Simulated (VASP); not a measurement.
Method: revTPSS meta-GGA, VASP's PBE PAW potentials (set 64) (plane waves; VASP).

A VASP calculation is set up with these files.

**INCAR**
```
SYSTEM = Gd
PREC = Accurate
ENCUT = 520
EDIFF = 1E-6
NELM = 100
ALGO = Normal
LREAL = .FALSE.
LASPH = .TRUE.
ISMEAR = 1
SIGMA = 0.1
METAGGA = RTPSS
LMIXTAU = .TRUE.
LMAXMIX = 6
LWAVE = .FALSE.
LCHARG = .FALSE.
IBRION = 2
ISIF = 3
NSW = 60
EDIFFG = -0.01
```

KPOINTS:
```
Automatic mesh
0
Gamma
11 11 6
0 0 0
```

File POSCAR:
```
Gd
1
    1.7986710855    -3.1153894964     0.0000000000
    1.7986710855     3.1153894964     0.0000000000
   -0.0000000000    -0.0000000000     5.6356166788
Gd
2
Direct
  0.3333330000   0.6666670000   0.2500000000
  0.6666670000   0.3333330000   0.7500000000
```

POTCAR, in this order: Gd_3 (PBE.64 set). Program: vasp_std.

Output of the run:

### OSZICAR
```
       N       E                     dE             d eps       ncg     rms          rms(c)
DAV:   1     0.124822603759E+03    0.12482E+03   -0.10755E+04  1672   0.154E+03
DAV:   2     0.627103311145E+02   -0.62112E+02   -0.60851E+02  1829   0.325E+02
DAV:   3     0.594410726090E+02   -0.32693E+01   -0.30218E+01  2464   0.420E+01
DAV:   4     0.593279945060E+02   -0.11308E+00   -0.11139E+00  2274   0.740E+00
DAV:   5     0.593228585587E+02   -0.51359E-02   -0.51319E-02  2711   0.118E+00    0.284E+01
DAV:   6     0.505371791750E+02   -0.87857E+01   -0.47030E+01  1664   0.876E+02    0.149E+01
DAV:   7     0.517790586555E+02    0.12419E+01   -0.13805E+00  2840   0.423E+01    0.891E-01
DAV:   8     0.511447976739E+02   -0.63426E+00   -0.63762E-01  1684   0.112E+01    0.499E-01
DAV:   9     0.521451301535E+02    0.10003E+01   -0.31768E+02  1664   0.672E+03    0.310E-01
DAV:  10     0.510623296173E+02   -0.10828E+01   -0.52436E-01  1664   0.973E+00    0.448E-01
DAV:  11     0.510571015484E+02   -0.52281E-02   -0.25793E-03  2099   0.390E-01    0.176E-01
DAV:  12     0.510573207342E+02    0.21919E-03   -0.16289E-04  2062   0.911E-02    0.646E-02
DAV:  13     0.510570954580E+02   -0.22528E-03   -0.12522E-04  1824   0.143E-01    0.182E-02
DAV:  14     0.510570045688E+02   -0.90889E-04   -0.30022E-05  1759   0.638E-02    0.210E-02
DAV:  15     0.510570069109E+02    0.23421E-05   -0.50923E-06  1929   0.257E-02    0.720E-03
DAV:  16     0.510570025518E+02   -0.43591E-05   -0.66669E-07  1122   0.928E-03    0.280E-03
DAV:  17     0.510570000882E+02   -0.24636E-05   -0.83492E-07   932   0.815E-03    0.256E-03
DAV:  18     0.510570000736E+02   -0.14594E-07   -0.77947E-08   907   0.250E-03
   1 F= 0.51057000E+02 E0= 0.51057049E+02  d E =0.510570E+02
```

File OUTCAR:
```
------------------------ aborting loop because EDIFF is reached ----------------------------------------
  FORCE on cell =-STRESS in cart. coord.  units (eV):
  Direction    XX          YY          ZZ          XY          YZ          ZX
  --------------------------------------------------------------------------------------
  Total       -0.0125094     -0.0125094     -0.0093645      0.0000000      0.0000000      0.0000000
  in kB       -0.3173295     -0.3173295     -0.2375531      0.0000000      0.0000000      0.0000000
  external PRESSURE =      -0.2907373 kB  Pullay stress =       0.0000000 kB
  volume of cell :       63.16
      direct lattice vectors                 reciprocal lattice vectors
     1.798671086 -3.115389496  0.000000000     0.277983009 -0.160493576  0.000000000
     1.798671086  3.115389496  0.000000000     0.277983009  0.160493576  0.000000000
     0.000000000  0.000000000  5.635616679     0.000000000  0.000000000  0.177442870
 POSITION                                       TOTAL-FORCE (eV/Angst)
 -----------------------------------------------------------------------------------
      1.79867      1.03847      1.40890        -0.000000      0.000000      0.000000
      1.79867     -1.03847      4.22671         0.000000     -0.000000      0.000000
 -----------------------------------------------------------------------------------
    total drift:                               -0.000004      0.000114     -0.000010
  FREE ENERGIE OF THE ION-ELECTRON SYSTEM (eV)
  ---------------------------------------------------
  free  energy   TOTEN  =        51.0570000736 eV

  energy  without entropy=       51.0571477160  energy(sigma->0) =       51.05704929

 reached required accuracy - stopping structural energy minimisation
```
(Selected blocks of OUTCAR.)

File OUTCAR:
```
 val. band max:        3.4063170035   @ k =   0.3636   0.0000   0.5000

 cond. band min:       3.4198035106   @ k =   0.1818   0.0000   0.3333


 Fermi energy:         3.4120494068

 k-point     1 :       0.0000    0.0000    0.0000
  band No.  band energies     occupation
      1     -19.1140      2.00000
      2     -18.3864      2.00000
      3     -18.3864      2.00000
      4     -18.2485      2.00000
      5     -18.2485      2.00000
      6     -18.1905      2.00000
      7      -1.3845      2.00000
      8       1.2345      2.00000
      9       5.0087     -0.00000
     10       5.1009     -0.00000
     11       5.1009     -0.00000
     12       5.4712      0.00000
     13       5.8389      0.00000

 k-point     2 :       0.0909    0.0000    0.0000
  band No.  band energies     occupation
      1     -19.0918      2.00000
      2     -18.4331      2.00000
      3     -18.4023      2.00000
      4     -18.2980      2.00000
      5     -18.2542      2.00000
      6     -18.2013      2.00000
      7      -1.1788      2.00000
      8       1.4293      2.00000
      9       4.6309     -0.00000
     10       4.6936     -0.00000
     11       5.2995     -0.00000
     12       5.6037      0.00000
     13       5.8303      0.00000

 k-point     3 :       0.1818    0.0000    0.0000
  band No.  band energies     occupation
      1     -19.0285      2.00000
      2     -18.5584      2.00000
      3     -18.4431      2.00000
      4     -18.4261      2.00000
      5     -18.2711      2.00000
      6     -18.2337      2.00000
      7      -0.6053      2.00000
      8       1.9164      2.00000
      9       3.9677     -0.00000
     10       3.9868     -0.00000
     11       5.1396     -0.00000
     12       5.7116      0.00000
     13       5.7198      0.00000

 k-point     4 :       0.2727   -0.0000    0.0000
  band No.  band energies     occupation
      1     -18.9344      2.00000
      2     -18.7220      2.00000
      3     -18.5842      2.00000
...
```

The 4f electrons are frozen in the core of the lanthanide potential, so 4f levels and their magnetism are missing. The run is not spin-polarized, though real Gd is ferromagnetic at low temperature. Gd is a metal: the printed band edges are only the mesh levels next to the Fermi energy, not a gap.

The compound is Gd in the hcp structure. It was relaxed first. The start is the result of an earlier pass.
